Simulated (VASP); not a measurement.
Given:

```yaml
crystal:
  lattice:
    - [1.58175, -2.76721, 0.00000]
    - [1.58175, 2.76721, 0.00000]
    - [0.00000, 0.00000, 3.53917]
  atoms:
    - { symbol: Zr, position: [0.00000, 0.00000, 0.00000] }
    - { symbol: B, position: [0.33333, 0.66667, 0.50000] }
    - { symbol: B, position: [0.69562, 0.36228, 0.50000] }
```

Method: PBE GGA, VASP's PBE PAW potentials (set 64) (plane waves; VASP). Run with 520 eV cut-off, 10×10×8 Γ-centred mesh, first-order Methfessel-Paxton smearing of 0.10 eV, potentials Zr_sv B.

Question: Which forces act on the atoms, in eV/Å?

Answer: 
```json
[
 {"atom": "Zr1", "Fx": "0.598", "Fy": "0.032", "Fz": "0.000"},
 {"atom": "B2", "Fx": "0.784", "Fy": "-0.113", "Fz": "0.000"},
 {"atom": "B3", "Fx": "-1.382", "Fy": "0.081", "Fz": "0.000"}
]
```

Question: Give the stress tensor in GPa (positive for a compressed cell).

Answer: 
```
 2.47   0.78   0.00
 0.78  -3.31   0.00
 0.00   0.00   0.44
```
The pressure is its mean diagonal, -0.13 GPa.

The compound is ZrB2 in the AlB2 type structure. The cell was not relaxed at this level, atoms are displaced from their ideal sites.
